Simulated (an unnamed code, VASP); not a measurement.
# ZnCdTeSe: VASP beside the unnamed code, part 2 of 2

Wanted: the spread between two codes on one cell, functional and k mesh. The cell is taken from a series of runs on this material, whose earlier steps may have relaxed, scaled, displaced or heated it; both programs get it as it stands.

VASP 6.6.1 and the unnamed code.

So far. Step 2 (VASP: single point, HSE06): The run ends at a pressure of 3.88 GPa, with forces up to 0.032 eV/Å.

### Step 3. The unnamed code: single point, HSE06

Level of this step: the unnamed code beside VASP: Kohn-Sham DFT, plane waves, HSE06 (unnamed code).

The unnamed code runs on its default PAW (the set named soft_2) files.

The same cell, functional and mesh now go to the unnamed code, which takes its cutoff from its data sets.

input.yaml

```yaml
crystal:
  lattice:
    - [4.2492964036, 0.0, 0.0]
    - [0.0, 4.236069047, 0.0]
    - [0.0, 0.0, 17.9959569019]
  atoms:
    - { symbol: Cd, position: [0.0, 0.0, 0.0467697432] }
    - { symbol: Se, position: [0.5, 0.0, 0.1303222771] }
    - { symbol: Cd, position: [0.5, 0.5, 0.2144357046] }
    - { symbol: Se, position: [0.0, 0.5, 0.2976188101] }
    - { symbol: Cd, position: [0.0, 0.0, 0.3815426286] }
    - { symbol: Se, position: [0.5, 0.0, 0.4653665666] }
    - { symbol: Zn, position: [0.5, 0.5, 0.5355704829] }
    - { symbol: Te, position: [0.0, 0.5, 0.6180159297] }
    - { symbol: Zn, position: [0.0, 0.0, 0.7010753836] }
    - { symbol: Te, position: [0.5, 0.0, 0.7839960361] }
    - { symbol: Zn, position: [0.5, 0.5, 0.8674105993] }
    - { symbol: Te, position: [0.0, 0.5, 0.9496250356] }
kpoints:
  mp_grid: { grid: [4, 4, 2] }
  band_path:
    path:
      - [0.0, 0.0, 0.0]
      - [0.5, 0.0, 0.0]
      - [0.5, 0.5, 0.0]
      - [0.0, 0.5, 0.0]
      - [0.0, 0.0, 0.5]
      - [0.5, 0.0, 0.5]
      - [0.5, 0.5, 0.5]
      - [0.0, 0.5, 0.5]
    npoints: 1
hamiltonian:
  xc: hse06
scf:
  occupations: { method: fixed }
  n_extra_bands: 8
output:
  eigenvalues: true
```

The run is started by

```console
$ dft run input.yaml --threads 3 --pin off --max-ram 92160MiB --backend cuda --events-out ev --progress --plain --runs-dir out --devices 1 --max-vram 13GiB
```

Numbers of over 12 decimals in the logs are rounded to 6 here.

What it wrote:

```text
scf.n_extra_bands = 8 over 96 filled bands (N_el = 192.0): the run solves 104 bands
GPUs: using 1 of 1 available (devices: 1).
Engine: dft, x86_64-unknown-linux-gnu
Pseudopotentials: kind: paw
Pseudopotential: Cd, paw, valence charge 20, recommended cutoff 420 eV (normal), Cd.paw
Pseudopotential: Se, paw, valence charge 16, recommended cutoff 420 eV (normal), Se.paw
Pseudopotential: Zn, paw, valence charge 12, recommended cutoff 420 eV (normal), Zn.paw
Pseudopotential: Te, paw, valence charge 16, recommended cutoff 420 eV (normal), Te.paw
Functional definition: HSE06
  parameter a = 0.25
  parameter omega = 0.11/bohr
  exchange = pbe_x - a*pbe_x_sr(omega) + a*exact_x_sr(omega)
  correlation = pbe_c
davidson cushion auto → on  (no smearing: the cushion is to keep the highest requested band from converging to the state above it; pin scf.eigensolver.cushion to override)
device memory: the entry about to start is reckoned to put 5.0 GiB on a device that reports 53.1 GiB free (of which the cap on the GPU budget leaves the run 13.0 GiB)
GPU FFT provider: cuFFT
GPU libraries: cuBLAS 13.8.2, cuFFT 12.4.0, cuSOLVER 12.3.4
Crystal: 12 atoms, lattice volume = 323.933 Å³
Basis set: ecut = 420 eV, 6269 PW (Γ)
Bands: 104, of which v1, the nominal top of the filled ones, is band 96 counted from 1 (95 counted from 0)
Symmetry: 4 space group operations
Space group: Pmm2 (ITA 25), of the structure as read, at distance tolerance 6.9e-5 Å
k-points: 18 of 32
Non-local potential: Cd, projectors of the file, l = 0: 3, l = 1: 2, l = 2: 2, l = 3: 1
Non-local potential: Se, projectors of the file, l = 0: 2, l = 1: 2, l = 2: 3, l = 3: 1
Non-local potential: Zn, projectors of the file, l = 0: 2, l = 1: 2, l = 2: 3, l = 3: 1
Non-local potential: Te, projectors of the file, l = 0: 2, l = 1: 2, l = 2: 2, l = 3: 2
PAW form: soft (Blöchl's): semilocal exchange-correlation on the pseudo side does not see the compensation charge
PAW frozen core: Cd, regenerated for the run's functional, and the local potential with it (the file was generated under x = pbe(κ = 0.804, μ = 0.219515), c = pbe(β = 0.066725))
PAW frozen core: Se, regenerated for the run's functional, and the local potential with it (the file was generated under x = pbe(κ = 0.804, μ = 0.219515), c = pbe(β = 0.066725))
PAW frozen core: Zn, regenerated for the run's functional, and the local potential with it (the file was generated under x = pbe(κ = 0.804, μ = 0.219515), c = pbe(β = 0.066725))
PAW frozen core: Te, regenerated for the run's functional, and the local potential with it (the file was generated under x = pbe(κ = 0.804, μ = 0.219515), c = pbe(β = 0.066725))
PAW one-centre angular grid: Cd, 590 points (default); XC on 64 Gauss nodes
PAW one-centre angular grid: Se, 590 points (default); XC on 64 Gauss nodes
PAW one-centre angular grid: Zn, 590 points (default); XC on 64 Gauss nodes
PAW one-centre angular grid: Te, 590 points (default); XC on 64 Gauss nodes
Initial density: superposition of atomic densities (neutral atoms: chi_scale 0, normalization atom), corrected by the library's trained network
Initial wavefunctions: pseudopotential atomic-orbital guess
GPU buffer pool allocated for 112500 grid points (all kernels)
GPU transforms: local potential and band sums: pruned to the plane-wave sphere, on 30×30×125
Functional: x = pbe(κ = 0.804, μ = 0.219515), c = pbe(β = 0.066725), warm-up for x = pbe(κ = 0.804, μ = 0.219515) + 0.25 (exact − pbe) at short range (hse, ω = 0.207870 Å⁻¹), c = pbe(β = 0.066725); HSE06 as pw.x's `hse` composes it (authors' and Libxc's form: `xc: wpbeh`)
SCF iter   1: F=—  HF=-72073.550277 eV  |F-HF|=—  |Δ(HF+E_count)|=         —  Δρ=1.58e-3  dr2=2.36e-2  ethr=1.77e-3  ⟨swp⟩=9.1  Hψ=7993  notcnv=0
preconditioner: auto → none  [insulator: Δε(μ)=0.797 eV  Ē_g=9.751 eV  n_scr=86 (ndim 8)  ℏωp=21.4 eV  f_vac=0.143]
SCF iter   2: F=—  HF=-72073.561548 eV  |F-HF|=—  |Δ(HF+E_count)|=   1.13e-2  Δρ=1.57e-3  dr2=9.49e-2  ethr=1.23e-5  ⟨swp⟩=5.3  Hψ=5996  notcnv=0
SCF iter   3: F=—  HF=-72073.547693 eV  |F-HF|=—  |Δ(HF+E_count)|=   1.39e-2  Δρ=4.92e-4  dr2=4.33e-3  ethr=1.23e-5  ⟨swp⟩=3.9  Hψ=4558  notcnv=0
iter 4 solved again at ethr=6.07e-8 eV; its pass at ethr=2.26e-6 eV (dr2=1.17e-4 eV) is discarded
SCF iter   4: F=—  HF=-72073.547213 eV  |F-HF|=—  |Δ(HF+E_count)|=   4.80e-4  Δρ=2.10e-4  dr2=1.19e-4  ethr=6.07e-8  ⟨swp⟩=4.1  Hψ=9498  notcnv=0
SCF iter   5: F=-72073.547292 eV  HF=-72073.547275 eV  |F-HF|=1.72e-5  |Δ(HF+E_count)|=   6.17e-5  Δρ=8.74e-5  dr2=2.69e-5  ethr=6.07e-8  ⟨swp⟩=3.9  Hψ=4874  notcnv=0
SCF 1 stopped early in 5 iterations: F = -72073.547292 eV  dr2 = 2.69e-5
  greatest PAW one-centre occupation: 1.000 electrons in one spin orbital (limit 2), on the Cd atom at site 0 (counted from 0), in its partial waves of l = 0
GPU FFT provider: cuFFT
[...]
SCF iter   4: F=—  HF=-72103.508366 eV  |F-HF|=—  |Δ(HF+E_count)|=   1.87e-3  Δρ=1.35e-3  dr2=8.59e-3  ethr=1.40e-7  ⟨swp⟩=4.8  Hψ=7411  notcnv=0
SCF iter   5: F=—  HF=-72103.509004 eV  |F-HF|=—  |Δ(HF+E_count)|=   6.39e-4  Δρ=7.67e-4  dr2=1.10e-2  ethr=1.40e-7  ⟨swp⟩=4.9  Hψ=6922  notcnv=0
SCF iter   6: F=—  HF=-72103.507327 eV  |F-HF|=—  |Δ(HF+E_count)|=   1.68e-3  Δρ=1.06e-4  dr2=3.74e-4  ethr=1.40e-7  ⟨swp⟩=4.7  Hψ=6168  notcnv=0
SCF iter   7: F=—  HF=-72103.511808 eV  |F-HF|=—  |Δ(HF+E_count)|=   4.48e-3  Δρ=5.97e-4  dr2=7.01e-4  ethr=4.64e-8  ⟨swp⟩=5.1  Hψ=6420  notcnv=0
SCF iter   8: F=-72103.511457 eV  HF=-72103.511462 eV  |F-HF|=5.56e-6  |Δ(HF+E_count)|=   3.45e-4  Δρ=4.42e-5  dr2=6.63e-6  ethr=4.64e-8  ⟨swp⟩=4.0  Hψ=5687  notcnv=0
SCF 2 stopped early in 8 iterations: F = -72103.511457 eV  dr2 = 6.63e-6
  greatest PAW one-centre occupation: 1.000 electrons in one spin orbital (limit 2), on the Cd atom at site 2 (counted from 0), in its partial waves of l = 1
hybrid outer 1: dexx = +7.129e-2 eV, tail = 5.00e-4 eV
GPU FFT provider: cuFFT
GPU libraries: cuBLAS 13.8.2, cuFFT 12.4.0, cuSOLVER 12.3.4
GPU buffer pool allocated for 112500 grid points (all kernels)
GPU transforms: local potential and band sums: pruned to the plane-wave sphere, on 30×30×125
Exchange kernel: α = 0.2500, screened, ω = 0.2079 Å⁻¹, Wigner–Seitz truncation, v(0) = 1041.8346 eV·Å³, q-mesh 4×4×2, nearest image of the exchange supercell L = 16.94 Å, pair-density grid 20×20×80, without the augmentation charges, whose exchange is taken in its separable form by FFT convolution over the k-point mesh (sized by the pseudopotential files, 30×30×125 at the most), smooth part of the exact exchange by density-matrix convolution in up to 10.38 GiB of GPU memory as planned if the GPU has room (build and FFT work areas not counted)
Frozen-core exchange: fock
SCF iter   1: F=—  HF=-72103.510911 eV  |F-HF|=—  |Δ(HF+E_count)|=         —  Δρ=4.16e-5  dr2=7.46e-6  ethr=1.30e-6  ⟨swp⟩=3.5  Hψ=4254  notcnv=0
preconditioner: auto → none  [insulator: Δε(μ)=1.643 eV  Ē_g=11.697 eV  n_scr=86 (ndim 8)  ℏωp=21.4 eV  f_vac=0.144]
SCF iter   2: F=—  HF=-72103.510921 eV  |F-HF|=—  |Δ(HF+E_count)|=   1.01e-5  Δρ=3.29e-5  dr2=8.39e-6  ethr=3.58e-9  ⟨swp⟩=5.2  Hψ=7150  notcnv=0
SCF iter   3: F=—  HF=-72103.510922 eV  |F-HF|=—  |Δ(HF+E_count)|=   9.25e-7  Δρ=1.98e-5  dr2=1.42e-5  ethr=3.58e-9  ⟨swp⟩=3.9  Hψ=5024  notcnv=0
SCF iter   4: F=—  HF=-72103.510919 eV  |F-HF|=—  |Δ(HF+E_count)|=   2.38e-6  Δρ=1.10e-5  dr2=1.74e-6  ethr=3.58e-9  ⟨swp⟩=3.2  Hψ=4203  notcnv=0
iter 5 solved again at ethr=5.21e-11 eV; its pass at ethr=7.67e-10 eV (dr2=1.00e-7 eV) is discarded
SCF iter   5: F=—  HF=-72103.510919 eV  |F-HF|=—  |Δ(HF+E_count)|=   2.23e-7  Δρ=3.56e-6  dr2=1.35e-7  ethr=5.21e-11  ⟨swp⟩=3.2  Hψ=8630  notcnv=0
SCF iter   6: F=-72103.510919 eV  HF=-72103.510919 eV  |F-HF|=3.09e-9  |Δ(HF+E_count)|=   1.81e-8  Δρ=1.14e-6  dr2=4.70e-8  ethr=4.90e-11  ⟨swp⟩=3.3  Hψ=4322  notcnv=0
SCF 3 converged in 6 iterations: F = -72103.510919 eV  dr2 = 4.70e-8
  greatest PAW one-centre occupation: 1.001 electrons in one spin orbital (limit 2), on the Cd atom at site 2 (counted from 0), in its partial waves of l = 1
hybrid outer 2: dexx = +5.299e-6 eV, tail = 2.79e-7 eV, Δε = 2.73e-3 eV (about 1.06e-4 eV left of the loop's levels)
the search or the solves at the SCF's close seem to have found levels that the self-consistency loop had missed (the run counts 2). By its estimate they hold under 1e-12 electrons; where the run keeps them, the occupations were computed again with them
device memory: the entry about to start is reckoned to put 1.8 GiB on a device that reports 56.5 GiB free (of which the cap on the GPU budget leaves the run 13.0 GiB)
NSCF: frozen V_eff on 8 k-points
hybrid SCF converged: 2 outer / 14 inner (+5 warm-up), last move |dexx| = 5.30e-6 eV, tail = 2.79e-7 eV
Stability not checked: this state was not tested for a lower state beside it, because the functional holds exact exchange (a hybrid, or Hartree-Fock), whose exchange loop this test does not read (fock_operator; see scf.lower_state_search)
Free energy (F): -72103.510920 eV
Frozen-core exchange: fock
Harris-Foulkes:  -72103.510920 eV  (|F-HF|=3.09e-9)
Internal energy: -72103.510920 eV  (E = F + TS)
E sigma→0 (E₀):  -72103.510920 eV
Fermi energy:    7.593780 eV
--- Per-component energies (eV) ---
  E_band       = -3882.105392
  E_kinetic    = 2812.493318
  E_local      = -30712.497691  (includes V_loc(G=0)·N_el)
  E_nonlocal   = -766.666445
  E_hartree    = 15027.692658
  E_xc         = -1303.305075
  E_vxc        = -1141.587948  (∫ρ·V_xc dr)
  E_exx        = -731.631499  (= α·E_x^exact, valence–valence)
  E_paw        = -37088.590725  (= ΣΔE_a)
  E_vpaw       = -2665.962867  (= ΣTr[D̂ρ^β])
  E_aug_tail   = -0.003253  (compensation charges beyond the density's cutoff)
  E_ewald      = -19337.363125
  E_core_change = -3.639083  (= ΣΔE_core)
  E_smearing   = -0.000000  (= −TS)
  E_closure    = -0.000000  (closes the sum)
  Σ components = -72103.510920   (vs F -72103.510920, Δ=0.00e0)
--- Band table (eV; the first three rows and the last of 18) ---
  k-point 0: bands = [... 92 lower, 6.7103, 7.3138, 7.4498, 7.5938, 9.2358, 10.6323, 10.7865, 10.8651, ... 4 higher]
  k-point 1: bands = [... 92 lower, 6.9030, 6.9206, 7.3779, 7.5511, 9.7177, 10.2235, 10.7073, 10.7969, ... 4 higher]
  k-point 2: bands = [... 92 lower, 6.6813, 6.7418, 6.9154, 7.2464, 10.4247, 10.6708, 11.1765, 11.3459, ... 4 higher]
  k-point 17: bands = [... 92 lower, 4.9715, 4.9815, 5.0246, 5.1317, 11.0730, 11.0920, 11.2307, 11.2413, ... 4 higher]
```

Run time: 1.9 min. Hardware: 1 × NVIDIA H100 80GB HBM3 (shared by up to 6 runs) with 3 threads of AMD EPYC 7R13 (Zen 3), shared host; peak memory 2.3 GiB.

Reading the cycles: dr2 is the Hartree energy of the density residual (eV), the measure of convergence; HF is the Harris–Foulkes estimate of the energy, which meets the free energy F at convergence.

### Step 4. Side by side

Known differences besides the potentials themselves: exact exchange at q = 0 is treated differently, which shows on coarse meshes; VASP keeps PBE cores, the unnamed code makes them for the functional; fixed occupations in the unnamed code, narrow Gaussian smearing in VASP; the data sets hold 192 valence electrons in the unnamed code (on its default PAW (the set named soft_2) files) and 108 in VASP; the cutoff is 420 eV in the unnamed code and 400 eV in VASP; VASP takes a coarser grid for exact exchange (PRECFOCK = Fast). Total energies have different zeros and are not compared.

Compared:

| quantity | unnamed code | VASP | difference |
| --- | --- | --- | --- |
| gap on the k mesh (eV) | 1.642 | 1.607 | +0.035 |

A gap on the mesh is an upper bound, since the band edges may lie between its points.

### Step 5. Outcome

```yaml
difference_in_gap_on_the_k_mesh_single_point_hse06: 0.035 eV
```

What this shows: The difference in gap on the k mesh is 0.035 eV (single point, HSE06), within the 0.08 eV picked in this series as the mark of a large difference. The data sets hold unlike numbers of valence electrons (192 in the unnamed code and 108 in VASP), so part of the differences may come from the potentials. Such differences can come from data sets, numerical settings and the points named under the comparisons, not from the functional's error against experiment.

[Lines on the potential files, build, host, timing and source positions are cut from VASP's logs without a mark.]

[Logs are printed without paths, hosts, clocks, repeated set-up lines and the standing remarks that a program may print on its own settings, such as how far it seeks lower states.]

[Hosts, paths, dates, database ids (printed as entryN), source tags and the programs' standing remarks are cut or masked in the printed files.]

[VASP runs that did not converge can be left out without a line of their own.]
